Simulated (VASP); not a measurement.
Output of a VASP run:

OUTCAR:
```


   1 f  =   10.433712 THz    65.556946 2PiTHz  348.031168 cm-1    43.150346 meV

   2 f  =   10.433712 THz    65.556946 2PiTHz  348.031168 cm-1    43.150346 meV

   3 f  =   10.433712 THz    65.556946 2PiTHz  348.031168 cm-1    43.150346 meV

   4 f  =    9.072340 THz    57.003192 2PiTHz  302.620679 cm-1    37.520165 meV

   5 f  =    8.987075 THz    56.467456 2PiTHz  299.776546 cm-1    37.167538 meV

   6 f  =    8.987075 THz    56.467456 2PiTHz  299.776546 cm-1    37.167538 meV

   7 f  =    8.987075 THz    56.467456 2PiTHz  299.776546 cm-1    37.167538 meV

   8 f  =    7.913660 THz    49.722990 2PiTHz  263.971272 cm-1    32.728252 meV

   9 f  =    7.913660 THz    49.722990 2PiTHz  263.971272 cm-1    32.728252 meV

  10 f  =    7.889542 THz    49.571455 2PiTHz  263.166796 cm-1    32.628510 meV

  11 f  =    7.889542 THz    49.571455 2PiTHz  263.166796 cm-1    32.628510 meV

  12 f  =    7.889542 THz    49.571455 2PiTHz  263.166796 cm-1    32.628510 meV

  13 f  =    6.071967 THz    38.151296 2PiTHz  202.539032 cm-1    25.111628 meV

  14 f  =    6.071967 THz    38.151296 2PiTHz  202.539032 cm-1    25.111628 meV

  15 f  =    6.071967 THz    38.151296 2PiTHz  202.539032 cm-1    25.111628 meV

  16 f  =    5.121026 THz    32.176352 2PiTHz  170.819024 cm-1    21.178850 meV

  17 f  =    5.121026 THz    32.176352 2PiTHz  170.819024 cm-1    21.178850 meV

  18 f  =    5.121026 THz    32.176352 2PiTHz  170.819024 cm-1    21.178850 meV

  19 f  =    5.084950 THz    31.949683 2PiTHz  169.615676 cm-1    21.029654 meV

  20 f  =    5.084950 THz    31.949683 2PiTHz  169.615676 cm-1    21.029654 meV

  21 f  =    3.150905 THz    19.797719 2PiTHz  105.102873 cm-1    13.031090 meV

  22 f/i=    0.004635 THz     0.029124 2PiTHz    0.154615 cm-1     0.019170 meV

  23 f/i=    0.004635 THz     0.029124 2PiTHz    0.154615 cm-1     0.019170 meV

  24 f/i=    0.004635 THz     0.029124 2PiTHz    0.154615 cm-1     0.019170 meV

 ELASTIC MODULI CONTR FROM IONIC RELAXATION (kBar)
 Direction    XX          YY          ZZ          XY          YZ          ZX
 --------------------------------------------------------------------------------
 XX        -130.0484     10.8199     10.8199     -0.0000      0.0000     -0.0000
 YY          10.8199   -130.0484     10.8199     -0.0000     -0.0000     -0.0000
 ZZ          10.8199     10.8199   -130.0484      0.0000     -0.0000      0.0000
 XY          -0.0000     -0.0000      0.0000    -22.0251      0.0000      0.0000
 YZ           0.0000     -0.0000     -0.0000      0.0000    -22.0251     -0.0000
 ZX          -0.0000     -0.0000      0.0000      0.0000     -0.0000    -22.0251
 --------------------------------------------------------------------------------
```
(Selected blocks of OUTCAR.)

File POSCAR:
```
SiRh
1
    4.6860800000     0.0000000000     0.0000000000
    0.0000000000     4.6860800000     0.0000000000
    0.0000000000     0.0000000000     4.6860800000
Si Rh
4 4
Direct
  0.1581000000   0.3419000000   0.6581000000
  0.3419000000   0.6581000000   0.1581000000
  0.6581000000   0.1581000000   0.3419000000
  0.8419000000   0.8419000000   0.8419000000
  0.8467100000   0.6532900000   0.3467100000
  0.6532900000   0.3467100000   0.8467100000
  0.3467100000   0.8467100000   0.6532900000
  0.1532900000   0.1532900000   0.1532900000
```

Task: Write an INCAR and KPOINTS that could have produced this output.

Result: One answer among several that fit: the input of the run itself, LDA (Ceperley-Alder, Perdew-Zunger), plane waves, VASP's LDA PAW potentials (set 64).

INCAR:
```
! general
SYSTEM    =  SiRh
PREC      =  Accurate
ENCUT     =  300   ! plane-wave cut-off (eV)
LREAL     =  .False.   ! projection in real space or not
LASPH     =  .True.   ! aspherical one-centre terms

! electronic loop
EDIFF     =  1E-8
NELM      =  100   ! most electronic steps
ALGO      =  Normal   ! blocked Davidson
LMAXMIX   =  4

! smearing
ISMEAR    =  -1   ! Fermi-Dirac
SIGMA     =  0.1

! ions
IBRION    =  8
NSW       =  1
ISIF      =  2

! output
LWAVE     =  .False.
LCHARG    =  .False.

! other
LEPSILON  =  .False.
```

KPOINTS:
```
Automatic mesh
0
Gamma
6 6 6
0 0 0
```

POTCAR, in this order: Si Rh_pv (LDA.64 set). Program: vasp_std.

At this cut-off the stress carries a Pulay error, which pulls relaxed volumes low.

The structure comes from a computed database's SiRh entry (P2_13); how it stands against other phases isn't given here. The cell was not relaxed at this level. The run is one of a series of settings (EDIFF = 1E-8, GGA removed, IBRION = 8, LEPSILON = .FALSE., NSW = 1, POTCAR Si Rh_pv (LDA.64 set) against the base run), some of them coarse on purpose.
